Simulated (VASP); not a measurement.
Data:

```yaml
crystal:
  lattice:
    - [4.04573, 0.00000, 0.00000]
    - [0.00000, 4.04573, 0.00000]
    - [0.00000, 0.00000, 4.04573]
  atoms:
    - { symbol: Tl, position: [0.00000, 0.00000, 0.00000] }
    - { symbol: Br, position: [0.50000, 0.50000, 0.50000] }
```

Computed with PBE GGA, VASP's PBE PAW potentials (set 64) (plane waves; VASP). Settings: 480 eV cut-off, 8×8×8 Γ-centred mesh, Gaussian smearing of 0.050 eV, potentials Tl_d Br.

Unless said otherwise, spin-orbit coupling is left out, though it shifts the bands of the heavy elements here.

Each row applies one change to this cell, which was relaxed at other settings and keeps the small stress of the first row; at a fixed cut-off the stress holds a Pulay part, so it need not integrate to ΔE exactly. Stress is in GPa, positive when the cell is compressed; gaps are those on the k-mesh, and 0.00 means metallic.

```json
[
 {"change": "none", "ΔE (meV/atom)": "0.0", "σxx": "0.08", "σyy": "0.08", "σzz": "0.08", "largest shear component, with its sign (GPa)": "0.00", "gap (eV)": "1.99"},
 {"change": "shear strain γ_xy = +0.5 %", "ΔE (meV/atom)": "0.0", "σxx": "0.08", "σyy": "0.08", "σzz": "0.08", "largest shear component, with its sign (GPa)": "-0.03", "gap (eV)": "1.99"},
 {"change": "shear strain γ_xy = -0.5 %", "ΔE (meV/atom)": "0.0", "σxx": "0.08", "σyy": "0.08", "σzz": "0.08", "largest shear component, with its sign (GPa)": "0.03", "gap (eV)": "1.99"},
 {"change": "shear strain γ_xy = +1.0 %", "ΔE (meV/atom)": "0.1", "σxx": "0.08", "σyy": "0.08", "σzz": "0.08", "largest shear component, with its sign (GPa)": "-0.06", "gap (eV)": "1.99"},
 {"change": "shear strain γ_xy = -1.0 %", "ΔE (meV/atom)": "0.1", "σxx": "0.08", "σyy": "0.08", "σzz": "0.08", "largest shear component, with its sign (GPa)": "0.06", "gap (eV)": "1.99"},
 {"change": "shear strain γ_xy = +1.5 %", "ΔE (meV/atom)": "0.1", "σxx": "0.09", "σyy": "0.09", "σzz": "0.09", "largest shear component, with its sign (GPa)": "-0.08", "gap (eV)": "1.98"},
 {"change": "shear strain γ_xy = -1.5 %", "ΔE (meV/atom)": "0.1", "σxx": "0.09", "σyy": "0.09", "σzz": "0.09", "largest shear component, with its sign (GPa)": "0.08", "gap (eV)": "1.98"},
 {"change": "shear strain γ_xy = +2.0 %", "ΔE (meV/atom)": "0.2", "σxx": "0.09", "σyy": "0.09", "σzz": "0.09", "largest shear component, with its sign (GPa)": "-0.11", "gap (eV)": "1.98"},
 {"change": "shear strain γ_xy = -2.0 %", "ΔE (meV/atom)": "0.2", "σxx": "0.09", "σyy": "0.09", "σzz": "0.09", "largest shear component, with its sign (GPa)": "0.11", "gap (eV)": "1.98"},
 {"change": "shear strain γ_xy = +2.5 %", "ΔE (meV/atom)": "0.4", "σxx": "0.10", "σyy": "0.10", "σzz": "0.10", "largest shear component, with its sign (GPa)": "-0.14", "gap (eV)": "1.98"},
 {"change": "shear strain γ_xy = -2.5 %", "ΔE (meV/atom)": "0.4", "σxx": "0.10", "σyy": "0.10", "σzz": "0.10", "largest shear component, with its sign (GPa)": "0.14", "gap (eV)": "1.98"},
 {"change": "shear strain γ_xy = +3.0 %", "ΔE (meV/atom)": "0.5", "σxx": "0.10", "σyy": "0.10", "σzz": "0.11", "largest shear component, with its sign (GPa)": "-0.17", "gap (eV)": "1.98"},
 {"change": "shear strain γ_xy = -3.0 %", "ΔE (meV/atom)": "0.5", "σxx": "0.10", "σyy": "0.10", "σzz": "0.11", "largest shear component, with its sign (GPa)": "0.17", "gap (eV)": "1.98"}
]
```

Failed runs are left out, and for metals the shear rows, which the mesh's noise covers.

The compound is TlBr in the CsCl type structure.
